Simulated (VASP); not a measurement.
Data:

```
CELL_PARAMETERS angstrom
      4.09441     0.00000     0.00000
      0.00000     4.09441     0.00000
      0.00000     0.00000     5.36670
ATOMIC_POSITIONS crystal
  N  0.90404 0.90404 0.00000
  N  0.09596 0.09596 0.00000
  N  0.59596 0.40404 0.50000
  N  0.40404 0.59596 0.50000
```

All values below come from PBEsol GGA, VASP's PBE PAW potentials (set 64) (plane waves; VASP 6.6.1). Run with 520 eV cut-off, 6×6×4 Γ-centred mesh, Gaussian smearing of 0.010 eV, potentials N.

Without a dispersion term in the relaxation, distances and binding between the weakly bound layers, chains or molecules are unreliable, and so is what depends on them.

Q: Give the electronic dielectric tensor ε∞ (DFPT, local fields included).

A: 
```
1.66  0.00  0.00
0.00  1.66  0.00
0.00  0.00  1.52
```

Q: Give the Born effective charges.

A: 
| atom | Z*xx | Z*yy | Z*zz | mean |
|---|---|---|---|---|
| N1 | 0.00 | 0.00 | 0.00 | 0.00 |
| N2 | 0.00 | 0.00 | 0.00 | 0.00 |
| N3 | 0.00 | 0.00 | 0.00 | 0.00 |
| N4 | 0.00 | 0.00 | 0.00 | 0.00 |

The structure comes from a computed database's N entry (P4_2/mnm); how it stands against other phases isn't given here. It was relaxed first.
